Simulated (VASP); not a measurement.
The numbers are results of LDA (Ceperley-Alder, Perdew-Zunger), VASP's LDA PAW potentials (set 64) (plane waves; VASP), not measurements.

VASP input:

File KPOINTS:
```
Automatic mesh
0
Gamma
8 8 6
0 0 0
```

POSCAR:
```
BaSi2
1.0
  4.0142182599   0.0000000000   0.0000000000
 -2.0071091299   3.4764148248   0.0000000000
  0.0000000000   0.0000000000   5.2028193807
Ba Si
1 2
Cartesian
  0.0000000000   0.0000000000   0.0000000000
  2.0071111371   1.1588037828   2.9229413766
 -0.0000020071   2.3176110420   2.2798780041
```

**INCAR**
```
# general
SYSTEM  = BaSi2
PREC    = Accurate
ENCUT   = 400
LREAL   = .FALSE.
LASPH   = .TRUE.

# electronic loop
EDIFF   = 1E-8
NELM    = 100
ALGO    = Normal
LMAXMIX = 4

# smearing
ISMEAR  = 1
SIGMA   = 0.1

# ions
IBRION  = 1
NSW     = 30
ISIF    = 2
EDIFFG  = -0.001

# output
LWAVE   = .FALSE.
LCHARG  = .FALSE.
```

POTCAR, in this order: Ba_sv Si (LDA.64 set). Program: vasp_std.

Problem. What will the output report for the number of irreducible k-points (NKPTS), largest plane-wave count, number of space-group operations, FFT grid (NGX, NGY, NGZ)?

Solution. 
```
Property                                      Result
--------------------------------------  ------------
number of irreducible k-points (NKPTS)            50
largest plane-wave count                        1348
number of space-group operations                  12
FFT grid (NGX, NGY, NGZ)                28 × 28 × 36
```

The structure comes from a computed database's BaSi2 entry (P-3m1); how it stands against other phases isn't given here. This run relaxes the ions in a fixed cell. Symmetry was kept, so distortions that lower it aren't found. The start is the result of an earlier pass.
